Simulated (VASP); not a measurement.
Consider the following.

```
Pt3Ti
1.0
    4.03276     0.00000     0.00000
    0.00000     3.82018     0.00000
    0.00000     0.00000     3.92501
Ti Pt
1 3
Cartesian
  0.00000   0.00000   0.00000
  0.00000   1.91009   1.96251
  2.01638   0.00000   1.96251
  2.03790   1.91009   0.00000
```

Method: PBE GGA, VASP's PBE PAW potentials (set 64) (plane waves; VASP). Run with 400 eV cut-off, 7×7×7 Γ-centred mesh, first-order Methfessel-Paxton smearing of 0.10 eV, potentials Ti_sv Pt.

Q: Which forces act on the atoms, in eV/Å?

A: 
```
atom      Fx     Fy     Fz
----  ------  -----  -----
Ti1    0.041  0.000  0.000
Pt2    0.114  0.000  0.000
Pt3   -0.025  0.000  0.000
Pt4   -0.130  0.000  0.000
```

Q: Give the stress tensor in GPa (positive for a compressed cell).

A: 
```
-0.57   0.00   0.00
 0.00   8.40   0.00
 0.00   0.00   4.31
```
The pressure is its mean diagonal, 4.05 GPa.

The compound is Pt3Ti in the L1_2 structure. The cell was not relaxed at this level, atoms are displaced from their ideal sites.
